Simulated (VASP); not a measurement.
The system is NbSiO4.

```
CELL_PARAMETERS angstrom
4.17182 0.00000 0.00000
0.00000 4.17182 0.00000
0.00000 0.00000 4.17182
ATOMIC_POSITIONS crystal
Nb 0.00000 0.00000 0.00000
Si 0.50000 0.50000 0.50000
O 0.76236 0.76236 0.76236
O 0.23764 0.23764 0.76236
O 0.23764 0.76236 0.23764
O 0.76236 0.23764 0.23764
```

The cell was built by a generator and needn't be a form met in nature.

```yaml
Program: VASP 6.6.1
Task: relaxation of cell and atoms
Functional: PBE
Potentials_or_basis: VASP PAW PBE potentials, release 64 (Nb_sv, Si, O)
Cutoff: 520 eV
k_mesh: 4 × 4 × 4
Occupations: gaussian, width 0.15 eV
Spin: no spin polarisation
```

At the start: pressure 32.3 GPa; volume 12.10 Å³/atom.

Question: Where does the relaxation end?

Answer: Over 12 steps the energy falls by 647.7 meV/atom and the volume is 11.81 Å³/atom (-2.4 %); space group P-43m (No. 215, to 0.05 Å).

The path:
```tsv
step	energy change (eV)	largest force (eV/Å)	pressure (GPa)	volume (Å³)
1	0.0000	8.3366	32.33	72.61
2	1.5174	2.8685	-28.11	101.41
3	-2.6389	1.4480	-21.77	82.65
4	-2.6746	1.5851	-19.54	81.81
5	-2.6906	1.7978	-16.21	80.63
6	-3.8211	1.3387	2.20	70.38
7	-3.8731	0.3795	-2.56	71.72
8	-3.8729	0.2624	-3.09	71.89
9	-3.8722	0.5699	1.06	70.41
10	-3.8842	0.1315	-0.91	71.16
11	-3.8850	0.1399	0.43	70.63
12	-3.8860	0.0111	-0.26	70.85
```

Final structure:
```
CELL_PARAMETERS angstrom
4.13797 0.00000 0.00000
0.00000 4.13797 0.00000
0.00000 0.00000 4.13797
ATOMIC_POSITIONS crystal
Nb 0.00000 0.00000 0.00000
Si 0.50000 0.50000 0.50000
O 0.72948 0.72948 0.72948
O 0.27052 0.27052 0.72948
O 0.27052 0.72948 0.27052
O 0.72948 0.27052 0.27052
```

Caveat: the k mesh is coarse (spacing up to 0.38 Å⁻¹), so the values aren't converged; an odd number of electrons without spin polarisation forces a metal; a magnetic or distorted state may lie lower.

Timing: the PBE cell relaxation behind this (6 atoms in its input) needed 83 s of wall time on 2 MPI ranks of Intel Xeon Platinum 8259CL (Skylake/Cascade Lake). Launch command: `mpirun -np 2 vasp_std > vasp.out`. The host was shared with other jobs.
